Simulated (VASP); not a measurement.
Wanted: the native input for a VASP 6.6.1 run.

* Task: single point
* Functional: PBE
* Potentials or basis: VASP PAW PBE potentials, release 64 (Cs_sv, Rh_pv, C)
* Cutoff: 520 eV
* k mesh: 12 × 12 × 6
* Occupations: gaussian, width 0.1 eV
* Spin: no spin polarisation
* Dipole correction: no
* Further INCAR settings: ALGO = Fast; EDIFF = 1e-06; NBANDS = 26

The structure of Cs2RhC lies in POSCAR:

```
Cs2RhC
1.0
    3.4531002651      0.0000000000      0.0000000000
    0.0000000000      3.4531002651      0.0000000000
    0.0000000000      0.0000000000      9.1948734730
Cs Rh C
2 1 1
Direct
    0.5000000000      0.5000000000      0.2729963397
    0.5000000000      0.5000000000      0.7270036603
    0.0000000000      0.0000000000      0.0000000000
    0.0000000000      0.0000000000      0.5000000000
```

The cell was built by a generator and needn't be a form met in nature.

The cell isn't the ideal one: species swapped into the Pr2InAg type (P4/mmm, No. 123).

The input as run:

INCAR

```
SYSTEM = Cs2RhC
  PREC = Accurate
  ENCUT = 520
  EDIFF = 1E-6
  ISMEAR = 0
  SIGMA = 0.1
  LREAL = .False.
  LASPH = .True.
  NELM = 100
  ALGO = Fast
  ISIF = 2
  LWAVE = .False.
  LCHARG = .False.
  GGA = PE
  NBANDS = 26
```

KPOINTS

```
Automatic mesh
0
Gamma
  12 12 6
  0 0 0
```

Potentials or basis: VASP PAW PBE potentials, release 64 (Cs_sv, Rh_pv, C).

Command:

```sh
$ cat potpaw_PBE.64/Cs_sv/POTCAR potpaw_PBE.64/Rh_pv/POTCAR potpaw_PBE.64/C/POTCAR > POTCAR
$ mpirun -np 1 vasp_std > vasp.out
```

It gave:

- Pressure: 0.3 GPa
- Largest force: 0.011 eV/Å
- Band gap on the k mesh: none (metal or under the smearing width)

It took 5.3 min on 1 thread of Intel(R) Xeon(R) Platinum 8488C (Sapphire Rapids) (shared host), peak memory 0.45 GiB.
